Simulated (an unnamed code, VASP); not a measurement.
# CsCuCl3 (perovskite prototype) in two plane-wave programs, part 2 of 2

One calculation is typed for both programs; each brings its own data sets. How far apart do they land? The cell is invented: As first built, before any earlier steps moved the atoms or strained the cell (in the runner's words): perovskite prototype, lattice guessed from radii. It may not be a known or stable phase. The cell is taken from a series of runs on this material, whose earlier steps may have relaxed, scaled, displaced or heated it; both programs get it as it stands.

VASP 6.6.1 and the unnamed code.

So far: The structure; VASP: relaxation of cell and atoms, PBEsol, DFT+U.

## (3) the unnamed code: relaxation of cell and atoms, PBEsol, DFT+U

Level of this step: the unnamed code beside VASP: Kohn-Sham DFT, plane waves, PBEsol, DFT+U (unnamed code).

The unnamed code runs on its default PAW (the set named soft_2) files.

The same cell, functional, mesh and smearing now go to the unnamed code, which takes its cutoff from its data sets.

Input file input.yaml:

```yaml
crystal:
  lattice:
    - [4.96, 0.0, 0.0]
    - [0.0, 4.96, 0.0]
    - [0.0, 0.0, 4.96]
  atoms:
    - { symbol: Cs, position: [0.5, 0.5, 0.5] }
    - { symbol: Cu, position: [0.0, 0.0, 0.0], spin: 1.0 }
    - { symbol: Cl, position: [0.5, 0.0, 0.0] }
    - { symbol: Cl, position: [0.0, 0.5, 0.0] }
    - { symbol: Cl, position: [0.0, 0.0, 0.5] }
magnetization:
  spin_polarized: true
kpoints:
  mp_grid: { grid: [5, 5, 5] }
hamiltonian:
  xc: pbesol
  hubbard: { sites: [{ species: Cu, l: d, u_eff: 5.4 }] }
scf:
  occupations: { method: fermi_dirac, width: 0.05 }
output: {}
relax:
  cell: {}
  max_steps: 40
```

Started as:

```sh
dft run input.yaml --threads 2 --pin off --max-ram 5120MiB --backend cpu --events-out ev --progress --plain --runs-dir out
```

Numbers of over 12 decimals in the logs are rounded to 6 here.

Log:

```text
Cs: projections on atomic orbitals take those of the free atom [Kr 4d10] 5s2 5p6 6s1, of charge +0.00 (hamiltonian.pseudopotentials.projection_atoms); the dataset's partial waves leave at most 8.5e-6 of an orbital's norm unspanned inside its sphere
Cu: projections on atomic orbitals take those of the free atom [Ne] 3s2 3p6 3d10 4s1, of charge +0.00 (hamiltonian.pseudopotentials.projection_atoms); the dataset's partial waves leave at most 2.0e-6 of an orbital's norm unspanned inside its sphere
Cl: projections on atomic orbitals take those of the free atom [Ne] 3s2 3p5, of charge +0.00 (hamiltonian.pseudopotentials.projection_atoms); the dataset's partial waves leave at most 2.1e-7 of an orbital's norm unspanned inside its sphere
Engine: dft, x86_64-unknown-linux-gnu
Pseudopotentials: kind: paw
Pseudopotential: Cs, paw, valence charge 9, recommended cutoff 420 eV (normal), Cs.paw
Pseudopotential: Cu, paw, valence charge 19, recommended cutoff 420 eV (normal), Cu.paw
Pseudopotential: Cl, paw, valence charge 7, recommended cutoff 420 eV (normal), Cl.paw
Functional definition: PBEsol
  exchange = pbesol_x
  correlation = pbesol_c
Crystal: 5 atoms, lattice volume = 122.024 Å³
Basis set: ecut = 420 eV, 2373 PW (Γ), exchange–correlation on 72×72×72 points (8 copies of the dense FFT grid, shifted against one another)
Bands: 30, of which v1, the nominal top of the filled ones, is band 25 counted from 1 (24 counted from 0)
Symmetry: 48 space group operations
Space group: Pm-3m (ITA 221), of the structure as read, at distance tolerance 5.0e-5 Å
Magnetic group: BNS 221.92 (UNI 1594), of the structure as read, at distance tolerance 5.0e-5 Å
k-points: 10 of 125
Non-local potential: Cs, projectors of the file, l = 0: 3, l = 1: 2, l = 2: 2, l = 3: 2
Non-local potential: Cu, projectors of the file, l = 0: 3, l = 1: 2, l = 2: 3, l = 3: 1
Non-local potential: Cl, projectors of the file, l = 0: 2, l = 1: 2, l = 2: 2
PAW form: soft (Blöchl's): semilocal exchange-correlation on the pseudo side does not see the compensation charge
PAW frozen core: Cs, regenerated for the run's functional, and the local potential with it (the file was generated under x = pbe(κ = 0.804, μ = 0.219515), c = pbe(β = 0.066725))
PAW frozen core: Cu, regenerated for the run's functional, and the local potential with it (the file was generated under x = pbe(κ = 0.804, μ = 0.219515), c = pbe(β = 0.066725))
PAW frozen core: Cl, regenerated for the run's functional, and the local potential with it (the file was generated under x = pbe(κ = 0.804, μ = 0.219515), c = pbe(β = 0.066725))
PAW one-centre angular grid: Cs, 194 points (default); XC on 64 Gauss nodes
PAW one-centre angular grid: Cu, 590 points (default); XC on 64 Gauss nodes
PAW one-centre angular grid: Cl, 110 points (default); XC on 64 Gauss nodes
Initial density: superposition of atomic densities (chi_scale 0.1, normalization cell, long waves kept (reshape's long-wave potential 0.00 eV rms))
Starting moments: Σ|m| = 1 μB on 1 of 5 sites
Initial wavefunctions: pseudopotential atomic-orbital guess
Functional: x = pbesol(κ = 0.804, μ = 0.123457), c = pbesol(β = 0.046)
SCF iter   1: F=—  HF=-15363.285075 eV  |F-HF|=—  |Δ(HF+E_count)|=         —  Δρ=6.55e-2 (↑2.78e-2 ↓6.55e-2)  dr2=5.54e0  dr2_m=1.82e0  M=0.125 μB ∫|m|=0.144 μB  β_m=0.30  ethr=3.10e-3  ⟨swp⟩=8.6  Hψ=2842  notcnv=0
preconditioner: auto → Resta (q_TF=auto, 2.343 Å⁻¹)  ε∞=4.7  [insulator: Δε(μ)=0.286 eV  Ē_g=10.982 eV  σ=0.050 eV  W_gap=0.67  n_scr=26 (ndim 8)  ℏωp=21.0 eV  f_vac=0.002  D(μ)=2.70/eV (n_scr^D=18)  ε∞_Penn≈4.7]
spin=Collinear: Resta preconditioning applied to the charge; magnetization (m = ρ↑ − ρ↓) channel mixes plain (no charge-response kernel on spin).
SCF iter   2: F=—  HF=-15362.247172 eV  |F-HF|=—  |Δ(HF+E_count)|=    1.04e0  Δρ=3.18e-2 (↑3.18e-2 ↓2.59e-2)  dr2=1.66e0  dr2_m=7.55e-1  M=0.168 μB ∫|m|=0.183 μB  β_m=0.30  ethr=3.10e-3  ⟨swp⟩=2.6  Hψ=1131  notcnv=0  defer=20
preconditioner: auto → Kerker (q_TF=auto, 2.343 Å⁻¹)  [metal: Δε(μ)=0.100 eV  Ē_g=11.595 eV  σ=0.050 eV  W_gap=0.45  n_scr=26 (ndim 8)  ℏωp=21.5 eV  f_vac=0.004  D(μ)=1.56/eV (n_scr^D=6)]
spin=Collinear: Kerker preconditioning applied to the charge; magnetization (m = ρ↑ − ρ↓) channel mixes plain (no charge-response kernel on spin).
SCF iter   3: F=—  HF=-15361.945813 eV  |F-HF|=—  |Δ(HF+E_count)|=   3.01e-1  Δρ=2.07e-2 (↑2.07e-2 ↓2.04e-2)  dr2=8.16e-1  dr2_m=4.09e-1  M=0.164 μB ∫|m|=0.174 μB  β_m=0.30  ethr=3.10e-3  ⟨swp⟩=2.8  Hψ=1093  notcnv=0  defer=20
SCF iter   4: F=—  HF=-15361.740741 eV  |F-HF|=—  |Δ(HF+E_count)|=   2.05e-1  Δρ=1.85e-2 (↑1.85e-2 ↓9.26e-3)  dr2=3.70e-1  dr2_m=1.93e-1  M=0.166 μB ∫|m|=0.173 μB  β_m=0.30  ethr=1.66e-3  ⟨swp⟩=3.2  Hψ=1212  notcnv=0  defer=20
[...]
atom   5  Cl    -0.00000000     0.00000000     0.00000000
  max |Σ_I F_I| component: 2.05e-30 eV/Å
--- Stress (GPa, compression-positive) ---
       -0.000621      -0.000000       0.000000
       -0.000000      -0.000621       0.000000
        0.000000       0.000000      -0.000621
  P = ⅓ Tr σ = -0.0006 GPa (-0.006 kbar)
Occupation matrices written to <dir>
[...]
spin=Collinear: Kerker preconditioning applied to the charge; magnetization (m = ρ↑ − ρ↓) channel mixes plain (no charge-response kernel on spin).
SCF iter   3: F=—  HF=-15361.969210 eV  |F-HF|=—  |Δ(HF+E_count)|=   3.00e-1  Δρ=2.15e-2 (↑2.15e-2 ↓2.06e-2)  dr2=7.86e-1  dr2_m=4.09e-1  M=0.165 μB ∫|m|=0.174 μB  β_m=0.30  ethr=3.10e-3  ⟨swp⟩=2.9  Hψ=1082  notcnv=0  defer=20
SCF iter   4: F=—  HF=-15361.769745 eV  |F-HF|=—  |Δ(HF+E_count)|=   1.99e-1  Δρ=1.87e-2 (↑1.87e-2 ↓9.98e-3)  dr2=3.31e-1  dr2_m=1.97e-1  M=0.166 μB ∫|m|=0.172 μB  β_m=0.30  ethr=1.60e-3  ⟨swp⟩=3.1  Hψ=1215  notcnv=0  defer=20
SCF iter   5: F=—  HF=-15361.636952 eV  |F-HF|=—  |Δ(HF+E_count)|=   1.33e-1  Δρ=1.68e-2 (↑6.55e-3 ↓1.68e-2)  dr2=8.65e-2  dr2_m=1.34e-1  M=0.151 μB ∫|m|=0.156 μB  β_m=0.30  ethr=6.76e-4  ⟨swp⟩=2.8  Hψ=1158  notcnv=0  defer=20
SCF iter   6: F=—  HF=-15361.655740 eV  |F-HF|=—  |Δ(HF+E_count)|=   1.88e-2  Δρ=9.89e-3 (↑6.92e-3 ↓9.89e-3)  dr2=1.41e-2  dr2_m=7.15e-2  M=0.147 μB ∫|m|=0.151 μB  β_m=0.30  ethr=1.77e-4  ⟨swp⟩=2.0  Hψ=1050  notcnv=0  defer=20
[...]
spin-set hold released at iteration 8 (site moments contracting): the magnetisation degrees of freedom join the quasi-Newton model from the next iteration; the mixer history was flushed
[...]
SCF iter  11: F=—  HF=-15361.690630 eV  |F-HF|=—  |Δ(HF+E_count)|=   6.43e-4  Δρ=1.08e-3 (↑1.08e-3 ↓4.20e-4)  dr2=1.63e-3  dr2_m=1.91e-4  M=0.062 μB ∫|m|=0.063 μB  β_m=0.66  ethr=2.18e-6  ⟨swp⟩=2.0  Hψ=1094  notcnv=0  defer=20
SCF iter  12: F=—  HF=-15361.690618 eV  |F-HF|=—  |Δ(HF+E_count)|=   1.14e-5  Δρ=2.62e-4 (↑2.62e-4 ↓2.47e-4)  dr2=1.44e-5  dr2_m=6.66e-5  M=0.037 μB ∫|m|=0.038 μB  β_m=0.83  ethr=2.18e-6  ⟨swp⟩=2.0  Hψ=765  notcnv=0  defer=20
SCF iter  13: F=—  HF=-15361.690726 eV  |F-HF|=—  |Δ(HF+E_count)|=   1.08e-4  Δρ=3.02e-4 (↑1.25e-4 ↓3.02e-4)  dr2=3.94e-5  dr2_m=4.19e-5  M=0.025 μB ∫|m|=0.026 μB  β_m=0.91  ethr=2.93e-8  ⟨swp⟩=2.0  Hψ=1062  notcnv=0  defer=20
SCF iter  14: F=—  HF=-15361.690780 eV  |F-HF|=—  |Δ(HF+E_count)|=   5.37e-5  Δρ=8.88e-5 (↑8.88e-5 ↓6.29e-5)  dr2=9.62e-7  dr2_m=5.97e-6  M=0.010 μB ∫|m|=0.010 μB  β_m=0.96  ethr=2.93e-8  ⟨swp⟩=2.0  Hψ=1019  notcnv=0  defer=20
SCF iter  15: F=—  HF=-15361.690789 eV  |F-HF|=—  |Δ(HF+E_count)|=   8.66e-6  Δρ=7.17e-6 (↑7.04e-6 ↓7.17e-6)  dr2=1.81e-7  dr2_m=3.28e-8  M=0.001 μB ∫|m|=0.001 μB  β_m=0.98  ethr=1.96e-9  ⟨swp⟩=2.8  Hψ=1236  notcnv=0  defer=20
iter 16 did not close the SCF: its close was put off for a magnetic moment that had not settled (scf_convergence_deferred on its scf_iter line)
SCF iter  16: F=-15361.690789 eV  HF=-15361.690789 eV  |F-HF|=2.08e-8  |Δ(HF+E_count)|=   2.07e-7  Δρ=5.54e-6 (↑5.54e-6 ↓2.60e-6)  dr2=9.24e-8  dr2_m=4.49e-9  M=-0.000 μB ∫|m|=0.000 μB  β_m=0.99  ethr=2.04e-10  ⟨swp⟩=3.0  Hψ=1504  notcnv=0
iter 17 did not close the SCF: its close was put off for a magnetic moment that had not settled (scf_convergence_deferred on its scf_iter line)
SCF iter  17: F=-15361.690789 eV  HF=-15361.690789 eV  |F-HF|=7.38e-9  |Δ(HF+E_count)|=   2.70e-8  Δρ=2.55e-6 (↑6.86e-7 ↓2.55e-6)  dr2=9.27e-9  dr2_m=2.33e-9  M=0.000 μB ∫|m|=0.000 μB  β_m=0.99  ethr=1.89e-10  ⟨swp⟩=1.0  Hψ=1593  notcnv=0
SCF iter  18: F=-15361.690789 eV  HF=-15361.690789 eV  |F-HF|=4.11e-10  |Δ(HF+E_count)|=  6.48e-10  Δρ=2.63e-7 (↑1.73e-7 ↓2.63e-7)  dr2=5.70e-10  dr2_m=8.90e-12  M=0.000 μB ∫|m|=0.000 μB  ethr=1.89e-11  ⟨swp⟩=1.1  Hψ=1533  notcnv=0
SCF 1 converged in 18 iterations: F = -15361.690789 eV  dr2 = 5.70e-10
SCF converged after 6 iterations
Magnetization: -0.0000 μB (24.5000 up, 24.5000 down)
Absolute magnetization: 0.0000 μB (∫|ρ↑−ρ↓|, with the PAW one-centre terms)
Spin contamination: 0.0000 ħ² per cell (⟨S²⟩ above its minimum at these occupations)
Per-site moments (μB) at R_I (Å): [(-1.73962759193419e-8, 1.421328), (-2.240005798636339e-6, 1.005031), (-9.729261151315802e-7, 1.005031), (-9.729261148667353e-7, 1.005031), (-9.72926114843981e-7, 1.005031)]
Free energy (F): -15361.690789 eV
Harris-Foulkes:  -15361.690789 eV  (|F-HF|=3.64e-12)
Internal energy: -15361.670606 eV  (E = F + TS)
E sigma→0 (E₀):  -15361.680697 eV
Entropy (-TS):   -0.020183 eV (-4.037 meV/atom)
Fermi energy:    4.844976 eV
--- Per-component energies (eV) ---
  E_band       = -601.777077
  E_kinetic    = 925.014183
  E_local      = -7302.013027  (includes V_loc(G=0)·N_el)
  E_nonlocal   = 521.320183
  E_hartree    = 3181.177651
  E_xc         = -578.227212
  E_vxc        = -603.902769  (∫ρ·V_xc dr)
  E_hubbard    = 0.803364  (on-site DFT+U / exact-exchange correction)
  E_vhub       = -24.524647  (the Hubbard potential's part of the band-sum identity)
  E_paw        = -8544.402988  (= ΣΔE_a)
  E_vpaw       = -480.027115  (= ΣTr[D̂ρ^β])
  E_aug_tail   = 0.000566  (compensation charges beyond the density's cutoff)
  E_ewald      = -3565.928983
  E_core_change = 0.585659  (= ΣΔE_core)
  E_smearing   = -0.020183  (= −TS)
  E_closure    = 0.000000  (closes the sum)
  Σ components = -15361.690789   (vs F -15361.690789, Δ=0.00e0)
--- Forces (eV/Å), atoms counted from 1 ---
  atom   1  Cs     0.00000000     0.00000000     0.00000000
  atom   2  Cu     0.00000000     0.00000000     0.00000000
  atom   3  Cl     0.00000000    -0.00000000    -0.00000000
  atom   4  Cl    -0.00000000     0.00000000    -0.00000000
  atom   5  Cl    -0.00000000     0.00000000     0.00000000
  max |Σ_I F_I| component: 2.05e-30 eV/Å
--- Stress (GPa, compression-positive) ---
       -0.000621      -0.000000       0.000000
       -0.000000      -0.000621       0.000000
        0.000000       0.000000      -0.000621
  P = ⅓ Tr σ = -0.0006 GPa (-0.006 kbar)
--- Relaxed structure (4 steps of the walk, 4 accepted, 1 SCFs on fresh bases) ---
  F+E_penalty+E_count = -15361.69078882 eV   max|allowed force component| = 1.035e-30 eV/Å   (the final SCF, on the basis selected at the relaxed cell)
  cell:  # Å, volume = 115.7061 Å³
    - [4.872876, 0, 0]
    - [0, 4.872876, 0]
    - [0, 0, 4.872876]
  atoms:
    - { symbol: Cs, position: [0.5, 0.5, 0.5] }
    - { symbol: Cu, position: [0, 0, 0] }
    - { symbol: Cl, position: [0.5, 0, 0] }
    - { symbol: Cl, position: [0, 0.5, 0] }
    - { symbol: Cl, position: [0, 0, 0.5] }
```

Wall time 21 s (2 threads of Intel Xeon Platinum 8375C at 2.90GHz (Ice Lake), shared host); peak memory 0.53 GiB.

## (4) Comparison

Known differences besides the potentials themselves: U acts on the PAW sphere in VASP and on atomic orbitals in the unnamed code, so only states and trends compare; the data sets hold 49 valence electrons in the unnamed code (on its default PAW (the set named soft_2) files) and 41 in VASP; the cutoff is 420 eV in the unnamed code and 600 eV in VASP; the unnamed code makes its cores anew for this functional, VASP keeps those of its PBE data sets. Total energies have different zeros and are not compared.

Compared:

```tsv
quantity	unnamed code	VASP	difference
volume (Å³)	115.71	114.35	+1.18 %
edge a after relaxation, in the typed setting (Å)	4.873	4.854	+0.39 %
```

## (5) What came out

```
difference in volume (relaxation of cell and atoms, PBEsol, DFT+U) : 1.2 %
```

In words: The difference in volume is 1.2 % (relaxation of cell and atoms, PBEsol, DFT+U). The data sets hold unlike numbers of valence electrons (49 in the unnamed code and 41 in VASP), so part of the differences may come from the potentials. How closely two codes agree says nothing of how well the functional describes the real material.

[Lines on the potential files, build, host, timing and source positions are cut from VASP's logs without a mark.]

[Logs are printed without paths, hosts, clocks, repeated set-up lines and the standing remarks that a program may print on its own settings, such as how far it seeks lower states.]

[Hosts, paths, dates, database ids (printed as entryN), source tags and the programs' standing remarks are cut or masked in the printed files.]

[VASP runs that did not converge can be left out without a line of their own.]
